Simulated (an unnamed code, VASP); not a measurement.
# Al (Al(100), strained): VASP beside the unnamed code, part 2 of 2

Aim: how closely do two programs agree when they are given the same cell, functional and k mesh?

VASP 6.6.1 and the unnamed code.

So far: Starting point; VASP: band structure, PBE.

## (3) the unnamed code: band structure, PBE

Level of this step: the unnamed code beside VASP: Kohn-Sham DFT, plane waves, PBE (unnamed code).

The unnamed code runs on its default PAW (the set named soft_2) files.

The same cell, functional, mesh and smearing now go to the unnamed code, which takes its cutoff from its data sets.

input.yaml

```yaml
crystal:
  lattice:
    - [3.98808225, 0.0, 0.0]
    - [0.0, 3.98808225, 0.0]
    - [0.0, 0.0, 24.1503384518]
  atoms:
    - { symbol: Al, position: [0.0, 0.5, 0.3723817236] }
    - { symbol: Al, position: [0.5, 0.0, 0.3723817236] }
    - { symbol: Al, position: [0.0, 0.0, 0.457893147] }
    - { symbol: Al, position: [0.5, 0.5, 0.457893147] }
    - { symbol: Al, position: [0.0, 0.5, 0.542106853] }
    - { symbol: Al, position: [0.5, 0.0, 0.542106853] }
    - { symbol: Al, position: [0.0, 0.0, 0.6276182764] }
    - { symbol: Al, position: [0.5, 0.5, 0.6276182764] }
hamiltonian:
  xc: pbe
  pseudopotentials: { kind: paw }
kpoints:
  mp_grid: { grid: [8, 8, 1] }
  band_path:
    path:
      - [0.5, 0.5, 0.0]
      - [0.46154, 0.46154, 0.0]
      - [0.42308, 0.42308, 0.0]
      - [0.34615, 0.34615, 0.0]
      - [0.30769, 0.30769, 0.0]
      - [0.23077, 0.23077, 0.0]
      - [0.19231, 0.19231, 0.0]
      - [0.15385, 0.15385, 0.0]
      - [0.07692, 0.07692, 0.0]
      - [0.03846, 0.03846, 0.0]
      - [0.0, 0.0, 0.0]
      - [0.0, 0.03846, 0.0]
      - [0.0, 0.07692, 0.0]
      - [0.0, 0.15385, 0.0]
      - [0.0, 0.19231, 0.0]
      - [0.0, 0.26923, 0.0]
      - [0.0, 0.30769, 0.0]
      - [0.0, 0.38462, 0.0]
      - [0.0, 0.42308, 0.0]
      - [0.0, 0.46154, 0.0]
      - [0.0, 0.5, 0.0]
      - [0.03846, 0.5, 0.0]
      - [0.11538, 0.5, 0.0]
      - [0.15385, 0.5, 0.0]
      - [0.19231, 0.5, 0.0]
      - [0.26923, 0.5, 0.0]
      - [0.30769, 0.5, 0.0]
      - [0.38462, 0.5, 0.0]
      - [0.42308, 0.5, 0.0]
      - [0.5, 0.5, 0.0]
    npoints: 1
scf:
  occupations: { method: fermi_dirac, width: 0.1 }
  n_extra_bands: 10
efield:
  axis: 3
  dipole_correction: true
  ramp_width: 0.04
output:
  forces: true
  eigenvalues: true
```

The run is started by

```
$ dft run input.yaml --threads 4 --pin off --max-ram 9216MiB --backend cpu --events-out ev --progress --plain --runs-dir out
```

Numbers of over 12 decimals in the logs are rounded to 6 here.

The program printed:

```text
scf.n_extra_bands = 10 over 12 filled bands (N_el = 24.0): the run solves 22 bands
Engine: dft, aarch64-unknown-linux-gnu
Pseudopotentials: kind: paw
Pseudopotential: Al, paw, valence charge 3, recommended cutoff 420 eV (normal), Al.paw
Functional definition: PBE
  parameter kappa = 0.804
  parameter beta = 0.066725
  exchange = pbe_x(kappa = kappa, mu = beta*pi^2/3)
  correlation = pbe_c(beta = beta)
Crystal: 8 atoms, lattice volume = 384.106 Å³
Basis set: ecut = 420 eV, 7505 PW (Γ), exchange–correlation on 54×54×324 points (8 copies of the dense FFT grid, shifted against one another)
Bands: 22, of which v1, the nominal top of the filled ones, is band 12 counted from 1 (11 counted from 0)
Symmetry: 16 space group operations
k-points: 15 of 64
Non-local potential: Al, projectors of the file, l = 0: 2, l = 1: 2, l = 2: 1
PAW form: soft (Blöchl's): semilocal exchange-correlation on the pseudo side does not see the compensation charge
PAW one-centre angular grid: Al, 110 points (default); XC on 64 Gauss nodes
Initial density: superposition of atomic densities (neutral atoms: chi_scale 0, normalization atom), corrected by the library's trained network
Initial wavefunctions: pseudopotential atomic-orbital guess
Functional: x = pbe(κ = 0.804, μ = 0.219515), c = pbe(β = 0.066725)
SCF iter   1: F=—  HF=-4298.243617 eV  |F-HF|=—  |Δ(HF+E_count)|=         —  Δρ=1.20e-3  dr2=4.81e-2  ethr=1.77e-3  p=0.000 e·Å  D=4.78e-14 V/Å  ΔV_dip=-0.00 eV  dr2_dipole=1.98e-7  V_vac-E_F(+/−)=4.22/4.22 eV  ⟨swp⟩=9.7  Hψ=2335  notcnv=0  defer=1
efield: sawtooth ramp at fractional position 0.9800 (placed from the atoms, in the widest stretch of the axis that holds none; the zero of the levels goes with the place), width 0.0400; the density the first Hamiltonian is built on has a dipole p = 0.000 e·Å; the dipole correction subtracts the counter field D = 4.78e-14 V/Å, which shifts the + side's vacuum level by -0.00 eV against the − side's; the planar-averaged density in the ramp window peaks in size at 2.2e-6 e/Å³
preconditioner: auto → LDOS  [metal: Δε(μ)=0.016 eV  Ē_g=6.638 eV  σ=0.100 eV  W_gap=0.04  n_scr=32 (ndim 8)  ℏωp=9.3 eV  f_vac=0.537  D(μ)=3.14/eV (n_scr^D=8)  β→1.0]
SCF iter   2: F=—  HF=-4298.238658 eV  |F-HF|=—  |Δ(HF+E_count)|=   4.96e-3  Δρ=3.82e-4  dr2=8.31e-4  ethr=2.00e-4  p=-0.000 e·Å  D=-2.73e-5 V/Å  ΔV_dip=0.00 eV  dr2_dipole=2.25e-7  V_vac-E_F(+/−)=4.26/4.26 eV  ⟨swp⟩=2.1  Hψ=495  notcnv=0  defer=2
SCF iter   3: F=—  HF=-4298.239027 eV  |F-HF|=—  |Δ(HF+E_count)|=   3.69e-4  Δρ=8.59e-5  dr2=2.02e-4  ethr=3.46e-6  p=0.000 e·Å  D=4.96e-6 V/Å  ΔV_dip=-0.00 eV  dr2_dipole=2.61e-8  V_vac-E_F(+/−)=4.27/4.28 eV  ⟨swp⟩=2.5  Hψ=623  notcnv=0  defer=2
SCF iter   4: F=—  HF=-4298.239018 eV  |F-HF|=—  |Δ(HF+E_count)|=   9.15e-6  Δρ=2.36e-5  dr2=8.80e-6  ethr=8.40e-7  p=-0.000 e·Å  D=-3.50e-6 V/Å  ΔV_dip=0.00 eV  dr2_dipole=3.35e-9  V_vac-E_F(+/−)=4.27/4.27 eV  ⟨swp⟩=2.3  Hψ=401  notcnv=0  defer=2
SCF iter   5: F=—  HF=-4298.239084 eV  |F-HF|=—  |Δ(HF+E_count)|=   6.60e-5  Δρ=5.67e-6  dr2=1.81e-7  ethr=3.67e-8  p=0.000 e·Å  D=3.85e-7 V/Å  ΔV_dip=-0.00 eV  dr2_dipole=1.35e-9  V_vac-E_F(+/−)=4.27/4.27 eV  ⟨swp⟩=2.6  Hψ=516  notcnv=0  defer=2
SCF iter   6: F=-4298.239084 eV  HF=-4298.239084 eV  |F-HF|=3.31e-9  |Δ(HF+E_count)|=   3.85e-7  Δρ=1.16e-6  dr2=2.91e-8  ethr=4.17e-10  p=-0.000 e·Å  D=-1.21e-6 V/Å  ΔV_dip=0.00 eV  dr2_dipole=6.91e-10  V_vac-E_F(+/−)=4.27/4.27 eV  ⟨swp⟩=12.1  Hψ=1847  notcnv=0
SCF 1 converged in 6 iterations: F = -4298.239084 eV  dr2 = 2.91e-8
  greatest PAW one-centre occupation: 0.476 electrons in one spin orbital (limit 2), on the Al atom at site 7 (counted from 0), in its partial waves of l = 0
NSCF: frozen V_eff on 30 k-points
efield: sawtooth ramp at fractional position 0.9800 (kept from the solve that this one continues, or follows in the run), width 0.0400; the density the first Hamiltonian is built on has a dipole p = -0.000 e·Å; the dipole correction subtracts the counter field D = -1.21e-6 V/Å, which shifts the + side's vacuum level by +0.00 eV against the − side's; the planar-averaged density in the ramp window peaks in size at 2.2e-7 e/Å³
SCF converged after 6 iterations
Free energy (F): -4298.239084 eV
Harris-Foulkes:  -4298.239084 eV  (|F-HF|=3.31e-9)
Internal energy: -4298.131430 eV  (E = F + TS)
E sigma→0 (E₀):  -4298.185257 eV
Entropy (-TS):   -0.107654 eV (-13.457 meV/atom)
Fermi energy:    -0.048329 eV
Dipole field:    D = -0.000027 V/Å  (p = -0.000057 e·Å, saw-weighted, corrected)
Work function:   Φ+ = 4.2668 eV   Φ− = 4.2662 eV
Levels:          The Fermi level and band energies are counted from a zero that moves with the ramp; work functions are not
--- Per-component energies (eV) ---
  E_band       = -98.230315
  E_kinetic    = 173.802101
  E_local      = -5663.971839  (includes V_loc(G=0)·N_el)
  E_nonlocal   = 84.210592
  E_hartree    = 2780.921215
  E_xc         = -312.880336
  E_vxc        = -224.885873  (∫ρ·V_xc dr)
  E_paw        = -3738.557162  (= ΣΔE_a)
  E_vpaw       = -29.218700  (= ΣTr[D̂ρ^β])
  E_aug_tail   = -0.000017  (compensation charges beyond the density's cutoff)
  E_efield     = 0.000000  (sawtooth field / dipole correction)
  E_vefield    = 0.000000  (∫n·V_field dr)
  E_ewald      = 2378.344015
  E_smearing   = -0.107654  (= −TS)
  E_closure    = 0.000000  (closes the sum)
  Σ components = -4298.239084   (vs F -4298.239084, Δ=0.00e0)
--- Forces (eV/Å), atoms counted from 1 ---
  atom   1  Al    -0.00000000    -0.00000000    -0.01322245
  atom   2  Al    -0.00000000     0.00000000    -0.01322245
  atom   3  Al     0.00000000     0.00000000    -0.01024969
  atom   4  Al     0.00000000     0.00000000    -0.01024969
  atom   5  Al    -0.00000000    -0.00000000     0.01029925
  atom   6  Al     0.00000000     0.00000000     0.01029925
  atom   7  Al     0.00000000    -0.00000000     0.01317018
  atom   8  Al     0.00000000    -0.00000000     0.01317018
  max |Σ_I F_I| component: 5.41e-6 eV/Å
--- Band table (eV; the first three rows and the last of 15) ---
  k-point 0: bands = [... 8 lower, -1.0953, -0.9458, -0.9458, 0.4757, 0.4757, 0.8181, 0.8181, 1.2225, ... 6 higher]
  k-point 1: bands = [... 8 lower, -0.9628, -0.7785, -0.5604, 0.5073, 0.9075, 0.9502, 1.3554, 1.9775, ... 6 higher]
  k-point 2: bands = [... 8 lower, -1.6381, -0.5651, -0.3907, 0.4987, 0.9954, 1.3467, 1.7384, 2.4211, ... 6 higher]
  k-point 14: bands = [... 8 lower, -2.8163, -2.8163, -2.8163, -2.8163, -0.0628, -0.0628, -0.0628, -0.0628, ... 6 higher]
```

Elapsed: 6 s, on 4 threads of Arm Neoverse V1, shared host; peak memory 0.6 GiB.

Reading the cycles: dr2 is the Hartree energy of the density residual (eV), the measure of convergence; HF is the Harris–Foulkes estimate of the energy, which meets the free energy F at convergence.

## (4) Comparison

Known differences besides the PAW data sets themselves: the cutoff is 420 eV in the unnamed code and 300 eV in VASP (PREC = Normal); VASP leaves aspherical gradient terms in its spheres out (LASPH is not set), the unnamed code keeps them. Total energies have different zeros and are not compared.

Both answers:

```tsv
quantity	unnamed code	VASP	difference
work function, lower of the two faces (eV)	4.27	4.27	0.00
work function, higher of the two faces (eV)	4.27	4.27	0.00
```

At this near-relaxed geometry the largest component of a force difference is 3 meV/Å. Levels from 3 eV below to 2 eV above the Fermi level differ by 3 meV r.m.s. and 7 meV at most; each VASP level is matched to the nearest of the unnamed code, which flatters the figure a little.

## (5) Results

```json
{"r.m.s. difference of levels near the Fermi level (band structure, PBE)": "3.0 meV"}
```

**Reading.** The r.m.s. difference of levels near the Fermi level is 3.0 meV (band structure, PBE), within the 80 meV picked in this series as the mark of a large difference. Differences of this kind measure data sets and numerical settings, not the functional's error against experiment.

[Lines on the potential files, build, host, timing and source positions are cut from VASP's logs without a mark.]

[Logs are printed without paths, hosts, clocks, repeated set-up lines and the standing remarks that a program may print on its own settings, such as how far it seeks lower states.]

[Hosts, paths, dates, database ids (printed as entryN), source tags and the programs' standing remarks are cut or masked in the printed files.]
